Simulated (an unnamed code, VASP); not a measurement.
**Os2Ru in VASP and in the unnamed code**

The input INCAR:

```
ALGO = Fast
EDIFF = 1E-6
EDIFFG = -0.04
ENCUT = 600
GGA = PE
IBRION = 2
ISIF = 3
ISMEAR = 0
LASPH = T
LCHARG = F
LREAL = F
LWAVE = F
NELM = 100
NSW = 90
PREC = Accurate
SIGMA = 0.1
```

Contents of KPOINTS:

```
k-points
0
Gamma
  4 4 4
```

POSCAR

```
Os2Ru
1.0
    0.0000000000      3.4181884783      3.4181884783
    3.4181884783      0.0000000000      3.4181884783
    3.4181884783      3.4181884783      0.0000000000
Ru Os
2 4
Direct
    0.0000000000      0.0000000000      0.0000000000
    0.2500000000      0.2500000000      0.2500000000
    0.6250000000      0.6250000000      0.6250000000
    0.1250000000      0.6250000000      0.6250000000
    0.6250000000      0.6250000000      0.1250000000
    0.6250000000      0.1250000000      0.6250000000
```

Input for the unnamed code:

```yaml
crystal:
  lattice:
    - [0.0, 3.4181884783, 3.4181884783]
    - [3.4181884783, 0.0, 3.4181884783]
    - [3.4181884783, 3.4181884783, 0.0]
  atoms:
    - { symbol: Ru, position: [0.0, 0.0, 0.0] }
    - { symbol: Ru, position: [0.25, 0.25, 0.25] }
    - { symbol: Os, position: [0.625, 0.625, 0.625] }
    - { symbol: Os, position: [0.125, 0.625, 0.625] }
    - { symbol: Os, position: [0.625, 0.625, 0.125] }
    - { symbol: Os, position: [0.625, 0.125, 0.625] }
basis:
  ecutwfc: 420
kpoints:
  mp_grid: { grid: [4, 4, 4] }
hamiltonian:
  xc: pbe
scf:
  occupations: { method: gaussian, width: 0.1 }
  lower_state_search: "off"
output:
  forces: true
  stress: true
  eigenvalues: true
relax:
  adjacent_minimum: "off"
  f_tol: 0.04
  max_steps: 70
  cell: { stress_tol: 0.4 }
```

Alike in both runs: task relaxation of cell and atoms; functional PBE; k mesh 4 × 4 × 4; occupations gaussian, width 0.1 eV; no spin polarisation.

|  | VASP | unnamed code |
| --- | --- | --- |
| version | VASP 6.6.1 | unnamed code |
| potentials or method | VASP PAW PBE potentials, release 64 (Ru_pv, Os) | scalar-relativistic, plane waves, PAW |
| plane-wave cutoff (eV) | 600 | 420 |
| valence electrons in the cell | 60 | 96 |

|  | VASP | unnamed code | unnamed code less VASP |
| --- | --- | --- | --- |
| gap on the k mesh at the Fermi level, each at its own relaxed structure (eV) | none | none | - |
| relaxed volume (Å³/atom) | 15.32 | 15.32 | -0.003 |
| relaxed cell length with the largest relative difference (Å) | 5.066 | 5.066 | -0.0003 |
| energy change over the relaxation (meV/atom) | -334 | -326 | +8.8 |

A gap of «none» marks a metal or a gap that the smearing closes. The two sets of potentials don't hold the same shells in valence.

Caveats: the k mesh is coarse (spacing up to 0.40 Å⁻¹), so the values aren't converged; the volume moved by over 15 % (VASP). Spin-orbit coupling is left out, which matters for the levels of Os.

Cost of the runs:

|  | VASP | unnamed code |
| --- | --- | --- |
| wall time | not given | 12 s |
| run on | 1 core | 1 thread |
| processor | Intel Xeon Platinum 8259CL (Skylake/Cascade Lake) | Intel Xeon Platinum 8488C (Sapphire Rapids) |
| launch command | `mpirun -np 1 vasp_std > vasp.out` | `dft run input.yaml --threads 1 --pin off --max-ram 2560MiB --backend cpu --events-out ev --progress --plain --runs-dir out` |

Each run was timed once on a shared host, so it is rough. The unnamed code's time covers its whole relaxation, of 4 steps. The unnamed code was a development build. These times show the scale of the cost.
